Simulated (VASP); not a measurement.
Level of theory: PBE GGA, VASP's PBE PAW potentials (set 64) (plane waves; VASP 6.6.1).

VASP input:

### INCAR
```
ALGO = Normal
EDIFF = 1E-6
ENCUT = 400
GGA = PE
ISMEAR = 0
LASPH = .True.
LCHARG = .False.
LMAXMIX = 4
LREAL = Auto
LWAVE = .True.
NELM = 100
PREC = Accurate
SIGMA = 0.05
SYSTEM = Zn8Se8
```

### KPOINTS
```
K-points
0
gamma
 4 4 4
```

### POSCAR
```
Zn8Se8
5.7281970
  0.0000000000   0.9999999203   0.9999999203
  0.9999999203   0.0000000000   0.9999999203
  0.9999999203   0.9999999203   0.0000000000
Zn Se
8 8
Cartesian
  1.9999998407   1.9999998407   1.9999998407
  0.4999999602   1.4999998805   0.9999999203
  1.4999998805   0.9999999203   0.4999999602
  0.9999999203   1.4999998805   1.4999998805
  1.9999998407   1.4999998805   1.4999998805
  1.4999998805   0.9999999203   1.4999998805
  1.4999998805   1.4999998805   0.9999999203
  0.9999999203   0.9999999203   0.9999999203
  0.2499999801   0.2499999801   0.2499999801
  0.7499999403   0.7499999403   0.2499999801
  0.7499999403   0.2499999801   0.7499999403
  1.2499999004   0.7499999403   0.7499999403
  0.2499999801   0.7499999403   0.7499999403
  0.7499999403   1.2499999004   0.7499999403
  0.7499999403   0.7499999403   1.2499999004
  1.2499999004   1.2499999004   1.2499999004
```

POTCAR, in this order: Zn Se (PBE.64 set). Program: vasp_std.

Output of the run:

### OSZICAR
```
       N       E                     dE             d eps       ncg     rms          rms(c)
DAV:   1     0.110969828956E+04    0.11097E+04   -0.54819E+04  1376   0.160E+03
DAV:   2     0.125066761403E+03   -0.98463E+03   -0.94397E+03  1376   0.401E+02
DAV:   3    -0.413882049330E+02   -0.16645E+03   -0.16204E+03  1544   0.152E+02
DAV:   4    -0.504356553900E+02   -0.90475E+01   -0.89907E+01  1554   0.351E+01
DAV:   5    -0.505673678707E+02   -0.13171E+00   -0.13146E+00  1520   0.411E+00    0.133E+01
DAV:   6    -0.482564707181E+02    0.23109E+01   -0.55569E+00  1940   0.340E+01    0.101E+01
DAV:   7    -0.482674333395E+02   -0.10963E-01   -0.45969E+00  1538   0.635E+00    0.373E+00
DAV:   8    -0.482515538618E+02    0.15879E-01   -0.23547E-01  1686   0.386E+00    0.132E+00
DAV:   9    -0.482530952517E+02   -0.15414E-02   -0.46326E-02  1674   0.214E+00    0.230E-01
DAV:  10    -0.482534132447E+02   -0.31799E-03   -0.49167E-03  1542   0.578E-01    0.135E-01
DAV:  11    -0.482540552787E+02   -0.64203E-03   -0.15237E-03  1470   0.130E-01    0.433E-02
DAV:  12    -0.482540735882E+02   -0.18310E-04   -0.12803E-04  1754   0.122E-01    0.146E-02
DAV:  13    -0.482540852815E+02   -0.11693E-04   -0.55003E-05  1498   0.375E-02    0.756E-03
DAV:  14    -0.482540831517E+02    0.21298E-05   -0.50552E-06  1258   0.913E-03    0.297E-03
DAV:  15    -0.482540835887E+02   -0.43698E-06   -0.21449E-06   898   0.475E-03
   1 F= -.48254084E+02 E0= -.48254084E+02  d E =-.229548E-15
```

File OUTCAR:
```
------------------------ aborting loop because EDIFF is reached ----------------------------------------
  FORCE on cell =-STRESS in cart. coord.  units (eV):
  Direction    XX          YY          ZZ          XY          YZ          ZX
  --------------------------------------------------------------------------------------
  Total        0.1564833      0.1564833      0.1564833      0.0000000      0.0000000      0.0000000
  in kB        0.6669525      0.6669525      0.6669525      0.0000000      0.0000000      0.0000000
  external PRESSURE =       0.6669525 kB  Pullay stress =       0.0000000 kB
  volume of cell :      375.91
      direct lattice vectors                 reciprocal lattice vectors
     0.000000000  5.728196544  5.728196544    -0.087287508  0.087287508  0.087287508
     5.728196544  0.000000000  5.728196544     0.087287508 -0.087287508  0.087287508
     5.728196544  5.728196544  0.000000000     0.087287508  0.087287508 -0.087287508
  FREE ENERGIE OF THE ION-ELECTRON SYSTEM (eV)
  ---------------------------------------------------
  free  energy   TOTEN  =       -48.2540835887 eV

  energy  without entropy=      -48.2540835887  energy(sigma->0) =      -48.25408359
```
(Selected blocks of OUTCAR.)

The cell is a supercell.
